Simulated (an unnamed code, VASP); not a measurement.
# InCl3 (InCl3 monolayer) in two plane-wave programs, part 2 of 2

One calculation is typed for both programs; each brings its own data sets. How far apart do they land? Of the first pair: The structure shown is the start of the unnamed-code relaxation below; VASP solves that cell, so the two are compared at the walk's first step.

VASP 6.6.1 and the unnamed code.

So far: The structure; the unnamed code: relaxation, LDA; VASP: single point, LDA, start cell, pair 1.

## 3. VASP: single point, LDA, start cell, pair 1 (continued)

Level of this step: LDA; plane waves and PAW (Cl, In_d) (VASP).

Numbers of over 12 decimals in the logs are rounded to 6 here.

From OUTCAR (step 3):

```text
ion  position               nearest neighbor table
   1  0.640  0.000  0.462-   8 2.38   7 2.38
   2  0.000  0.640  0.462-   8 2.38   7 2.38
   3  0.360  0.360  0.462-   7 2.38   8 2.38
   4  0.360  0.000  0.538-   7 2.38   8 2.38
   5  1.000  0.360  0.538-   7 2.38   8 2.38
   6  0.640  0.640  0.538-   8 2.38   7 2.38
   7  0.333  0.667  0.500-   5 2.38   3 2.38   2 2.38   6 2.38   4 2.38   1 2.38   8 3.49   8 3.49
                             8 3.49
   8  0.667  0.333  0.500-   2 2.38   6 2.38   5 2.38   3 2.38   1 2.38   4 2.38   7 3.49   7 3.49
                             7 3.49

  LATTYP: Found a hexagonal cell.
 ALAT       =     6.0515000000
 C/A-ratio  =     6.0413920516

 Subroutine GETGRP returns: Found 12 space group operations
 (whereof 12 operations were pure point group operations)

The static configuration has the point symmetry D_3d.

 Found      7 irreducible k-points:

   k-points           NKPTS =      7   k-points in BZ     NKDIM =      7   number of bands    NBANDS=     42

   dimension x,y,z NGX =    40 NGY =   40 NGZ =  240
   dimension x,y,z NGXF=    80 NGYF=   80 NGZF=  480

   ENCUT  =  400.0 eV  29.40 Ry    5.42 a.u.   9.87  9.87 59.62*2*pi/ulx,y,z

   NELECT =      68.0000    total number of electrons

 k-points in reciprocal lattice and weights: Automatic mesh
   0.00000000  0.00000000  0.00000000       0.028
   0.16666667  0.00000000  0.00000000       0.167
   0.33333333  0.00000000  0.00000000       0.167
   0.50000000  0.00000000  0.00000000       0.083
   0.16666667  0.16666667  0.00000000       0.167
   0.33333333  0.16666667  0.00000000       0.333
   0.33333333  0.33333333  0.00000000       0.056

 dipolmoment           0.000000      0.000000     -0.000000 electrons x Angstroem

 average (electrostatic) potential at core
       1-104.0091       2-104.0091       3-104.0091       4-104.0091       5-104.0091
       6-104.0091       7-105.0784       8-105.0784

 E-fermi :  -4.0313

 k-point     1 :       0.0000    0.0000    0.0000
  band No.  band energies     occupation
    ...
     30      -7.0771      2.00000
     31      -6.7551      2.00000
     32      -6.7551      2.00000
     33      -6.5249      2.00000
     34      -6.5249      2.00000
     35      -1.5377      0.00000
     36      -1.3541      0.00000
     37       0.3640      0.00000
     38       1.2185      0.00000
     39       1.2846      0.00000
    ...

 k-point     2 :       0.1667    0.0000    0.0000
  band No.  band energies     occupation
    ...
     30      -6.9897      2.00000
     31      -6.9407      2.00000
     32      -6.8858      2.00000
     33      -6.6276      2.00000
     34      -6.5514      2.00000
     35      -1.3360      0.00000
     36      -1.3009      0.00000
     37       0.7165      0.00000
     38       1.1434      0.00000
     39       1.3476      0.00000
    ...

 k-point     3 :       0.3333    0.0000    0.0000
  band No.  band energies     occupation
    ...
     30      -6.9653      2.00000
     31      -6.8947      2.00000
     32      -6.8458      2.00000
     33      -6.7394      2.00000
     34      -6.7023      2.00000
     35      -1.3671      0.00000
     36      -0.9829      0.00000
     37       1.1184      0.00000
     38       1.1980      0.00000
     39       1.3487      0.00000
    ...

  Total       13.3104856     13.3104869     12.1157462     -0.0000000      0.0000000      0.0000000
  in kB       18.3927935     18.3927954     16.7418699     -0.0000000      0.0000000      0.0000000
  external PRESSURE =      17.8424863 kB  Pullay stress =       0.0000000 kB

  energy-cutoff  :      400.00
  volume of cell :     1159.46
      direct lattice vectors                 reciprocal lattice vectors
     6.051500000  0.000000000  0.000000000     0.165248286  0.095406137  0.000000000
    -3.025750000  5.240753000  0.000000000     0.000000000  0.190812274  0.000000000
     0.000000000  0.000000000 36.559484000     0.000000000  0.000000000  0.027352684

 POSITION                                       TOTAL-FORCE (eV/Angst)
 -----------------------------------------------------------------------------------
      3.87296      0.00000     16.90000         1.016033     -0.000000     -1.478839
     -1.93648      3.35408     16.90000        -0.508016      0.879910     -1.478839
      1.08927      1.88667     16.90000        -0.508016     -0.879910     -1.478839
      2.17854      0.00000     19.65948        -1.016033     -0.000000      1.478839
      4.96223      1.88667     19.65948         0.508016     -0.879910      1.478839
      1.93648      3.35408     19.65948         0.508016      0.879910      1.478839
     -0.00000      3.49384     18.27974        -0.000000     -0.000000     -0.000000
      3.02575      1.74692     18.27974        -0.000000     -0.000000     -0.000000
 -----------------------------------------------------------------------------------
    total drift:                               -0.000000     -0.000000     -0.000000

  FREE ENERGIE OF THE ION-ELECTRON SYSTEM (eV)
  ---------------------------------------------------
  free  energy   TOTEN  =       -27.6813816136 eV

  energy  without entropy=      -27.6813816136  energy(sigma->0) =      -27.68138161

 vacuum level on the upper side and lower side of the slab         1.536         1.536

 total charge
# of ion       s       p       d       tot
------------------------------------------
    1        1.604   3.545   0.000   5.149
    2        1.604   3.545   0.000   5.149
    3        1.604   3.545   0.000   5.149
    4        1.604   3.545   0.000   5.149
    5        1.604   3.545   0.000   5.149
    6        1.604   3.545   0.000   5.149
    7        0.721   0.815  10.080  11.616
    8        0.721   0.815  10.080  11.616
--------------------------------------------------
tot         11.065  22.899  20.161  54.124

[... 3 further parts left out ...]
```

## 4. Differences

Known differences besides the potentials themselves: the two LDA forms differ slightly; the unnamed code cuts the interaction across the vacuum, VASP repeats the sheet with a dipole correction (LDIPOL); the cutoff is 420 eV in the unnamed code and 400 eV in VASP; VASP's log shows a relativistic correction to its local exchange, the unnamed code's none. Total energies have different zeros and are not compared.

Forces (eV/Å; atoms numbered as in POSCAR):

| atom | unnamed code x, y, z | VASP x, y, z |
| --- | --- | --- |
| Cl1 | 1.009, 0.000, -1.469 | 1.016, 0.000, -1.479 |
| Cl2 | -0.504, 0.874, -1.469 | -0.508, 0.880, -1.479 |
| Cl3 | -0.504, -0.874, -1.469 | -0.508, -0.880, -1.479 |
| Cl4 | -1.009, 0.000, 1.469 | -1.016, 0.000, 1.479 |
| Cl5 | 0.504, -0.874, 1.469 | 0.508, -0.880, 1.479 |
| Cl6 | 0.504, 0.874, 1.469 | 0.508, 0.880, 1.479 |
| In7 | 0.000, 0.000, 0.000 | 0.000, 0.000, 0.000 |
| In8 | 0.000, 0.000, 0.000 | 0.000, 0.000, 0.000 |

The forces differ by 5.9 meV/Å r.m.s., which is 0.7 % of the r.m.s. force of 0.897 eV/Å (both taken over all components). Where the cell holds vacuum, a pressure given here is an average over it and none of the material.

## 5. The unnamed code: relaxation, LDA

This run makes the geometry at which the two programs are then compared.

The structure compared here is the end of the unnamed-code relaxation.

This is the run of step 2 again, met here at its other cell.

## 6. VASP: single point, LDA, relaxed cell, pair 2

The same cell, functional (in two slightly different forms), mesh and smearing now go to VASP, with its own data sets.

Contents of INCAR:

```
SYSTEM = InCl3
PREC = Accurate
ENCUT = 400
EDIFF = 1E-06
NELM = 120
ISMEAR = -1
SIGMA = 0.05
LREAL = .FALSE.
ALGO = Normal
GGA = CA
NBANDS = 42
LORBIT = 11
LWAVE = .FALSE.
LCHARG = .FALSE.
ISIF = 2
LDIPOL = .TRUE.
IDIPOL = 3
DIPOL = 0.5 0.5 0.5
LVHAR = .TRUE.
LASPH = .TRUE.
GGA_COMPAT = .FALSE.
EFERMI = MIDGAP
NELMDL = -8
KPAR = 2
```

Contents of POSCAR:

```
InCl3
1.0
    6.3112617052      0.0000000000      0.0000000000
   -3.1556308526      5.4657129666      0.0000000000
    0.0000000000      0.0000000000     36.5594840013
Cl In
6 2
Direct
    0.6496942973      0.0000000000      0.4607863507
    0.0000000000      0.6496942973      0.4607863507
    0.3503057027      0.3503057027      0.4607863507
    0.3503057027      0.0000000000      0.5392136493
    0.0000000000      0.3503057027      0.5392136493
    0.6496942973      0.6496942973      0.5392136493
    0.3333333333      0.6666666667      0.5000000000
    0.6666666667      0.3333333333      0.5000000000
```

Contents of KPOINTS:

```
Automatic mesh
0
Gamma
6 6 1
0 0 0
```

Potentials, in the order of the species: Cl and In_d (LDA family, release 64).

Started as:

```
> mpirun -np 2 vasp_std
```

Log:

```text
[... set-up lines as in an earlier step ...]
 entering main loop
       N       E                     dE             d eps       ncg     rms          rms(c)
DAV:   1     0.598156742464E+03    0.59816E+03   -0.20700E+04   732   0.931E+02
DAV:   2     0.105373595664E+03   -0.49278E+03   -0.47519E+03   810   0.245E+02
DAV:   3    -0.215680945230E+02   -0.12694E+03   -0.12633E+03   694   0.138E+02
DAV:   4    -0.297399846411E+02   -0.81719E+01   -0.81466E+01   792   0.478E+01
[...]
DAV:  24    -0.286090087376E+02   -0.21171E-05   -0.44814E-08   496   0.167E-03    0.599E-04
DAV:  25    -0.286090104806E+02   -0.17430E-05   -0.46146E-08   458   0.127E-03    0.365E-04
DAV:  26    -0.286090105452E+02   -0.64608E-07   -0.96521E-09   504   0.941E-04
   1 F= -.28609011E+02 E0= -.28609011E+02  d E =-.531935E-18
```

Hardware: 2 MPI ranks of Intel Xeon Platinum 8375C at 2.90GHz (Ice Lake), shared host.

OUTCAR, selected parts (step 6):

```text
  Total       -0.0266744     -0.0266744     -0.0449609     -0.0000000     -0.0000000     -0.0000000
  in kB       -0.0338877     -0.0338877     -0.0571192     -0.0000000     -0.0000000     -0.0000000
  external PRESSURE =      -0.0416315 kB  Pullay stress =       0.0000000 kB

 POSITION                                       TOTAL-FORCE (eV/Angst)
 -----------------------------------------------------------------------------------
      4.10039      0.00000     16.84611         0.006388     -0.000000     -0.009312
     -2.05020      3.55104     16.84611        -0.003194      0.005532     -0.009312
      1.10544      1.91467     16.84611        -0.003194     -0.005532     -0.009312
      2.21087      0.00000     19.71337        -0.006388     -0.000000      0.009312
     -1.10544      1.91467     19.71337         0.003194     -0.005532      0.009312
      2.05020      3.55104     19.71337         0.003194      0.005532      0.009312
     -0.00000      3.64381     18.27974         0.000000     -0.000000     -0.000000
      3.15563      1.82190     18.27974        -0.000000     -0.000000      0.000000
 -----------------------------------------------------------------------------------
    total drift:                                0.000000      0.000000      0.000000

  FREE ENERGIE OF THE ION-ELECTRON SYSTEM (eV)
  ---------------------------------------------------
  free  energy   TOTEN  =       -28.6090105452 eV

  energy  without entropy=      -28.6090105452  energy(sigma->0) =      -28.60901055

[... 1 part as in an earlier step ...]

[... 2 further parts left out ...]
[key lines of the parts left out:]
E-fermi :  -4.8239
```

## 7. Side by side

Compared:

| quantity | unnamed code | VASP | difference |
| --- | --- | --- | --- |
| gap on the k mesh (eV) | 3.981 | 4.016 | -0.034 |

The largest component of a force difference here is 10 meV/Å. A gap on the mesh is an upper bound, since the band edges may lie between its points. Where the cell holds vacuum, a pressure given here is an average over it and none of the material.

## 8. Outcome

- r.m.s. force difference (single point, LDA, start cell, pair 1): 0.66 % of the r.m.s. force
- difference in gap on the k mesh (single point, LDA, relaxed cell, pair 2): -0.034 eV

What this shows: The difference in gap on the k mesh is -0.034 eV (single point, LDA, relaxed cell, pair 2), within the 0.08 eV picked in this series as the mark of a large difference. Such differences can come from data sets, numerical settings and the points named under the comparisons, not from the functional's error against experiment.

[Lines on the potential files, build, host, timing and source positions are cut from VASP's logs without a mark.]

[Logs are printed without paths, hosts, clocks, repeated set-up lines and the standing remarks that a program may print on its own settings, such as how far it seeks lower states.]

[Hosts, paths, dates, database ids (printed as entryN), source tags and the programs' standing remarks are cut or masked in the printed files.]

[VASP runs that did not converge can be left out without a line of their own.]
